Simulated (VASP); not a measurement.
Calculation: PBE GGA with D3 dispersion (Becke-Johnson damping), VASP's PBE PAW potentials (set 64) (plane waves; VASP).

VASP input:

### INCAR
```
ALGO  =  Normal
EDIFF  =  1E-7
ENCUT  =  520
GGA  =  PE
ISIF  =  2
ISMEAR  =  -5
IVDW  =  12
LASPH  =  .True.
LCHARG  =  .True.
LMAXMIX  =  4
LORBIT  =  11
LREAL  =  .False.
LWAVE  =  .False.
NEDOS  =  601
NELM  =  100
PREC  =  Accurate
SYSTEM  =  Sn
```

File KPOINTS:
```
Automatic mesh
0
Gamma
11 11 11
0 0 0
```

**POSCAR**
```
Sn
1.0
  0.0000000000   3.2848885350   3.2848885350
  3.2848885350   0.0000000000   3.2848885350
  3.2848885350   3.2848885350   0.0000000000
Sn
2
Cart
  0.0000000000   0.0000000000   0.0000000000
  1.6424442675   1.6424442675   1.6424442675
```

POTCAR, in this order: Sn_d (PBE.64 set). Program: vasp_std.

Unless said otherwise, spin-orbit coupling is left out, though it shifts the bands of the heavy elements here.

Problem. Estimate the energy per atom (σ→0), dispersion energy (per mole of two-atom cells), band gap (on the k-mesh).

Solution. 
```json
{
 "energy per atom (σ→0)": "-4.135 eV/atom",
 "dispersion_energy": "-56.9 kJ/mol",
 "band gap (on the k-mesh)": "none (metal, semimetal or under 0.01 eV)"
}
```

File OSZICAR:
```
...
DAV:   8    -0.767850633059E+01   -0.17041E-02   -0.53077E-03  2178   0.941E-01    0.586E-02
DAV:   9    -0.767890174883E+01   -0.39542E-03   -0.63346E-04  2484   0.170E-01    0.168E-02
DAV:  10    -0.767890780697E+01   -0.60581E-05   -0.35096E-05  2344   0.559E-02    0.578E-03
DAV:  11    -0.767891074554E+01   -0.29386E-05   -0.81997E-06  2102   0.193E-02    0.158E-03
DAV:  12    -0.767891124999E+01   -0.50445E-06   -0.18504E-07  1768   0.425E-03    0.522E-04
DAV:  13    -0.767891109848E+01    0.15151E-06   -0.59782E-08  1556   0.199E-03    0.124E-04
DAV:  14    -0.767891109036E+01    0.81222E-08   -0.83883E-09  1028   0.136E-03
   1 F= -.82691034E+01 E0= -.82691034E+01  d E =0.000000E+00
```

The compound is Sn in the diamond structure, grey tin, stable below 13 °C. It was relaxed first.
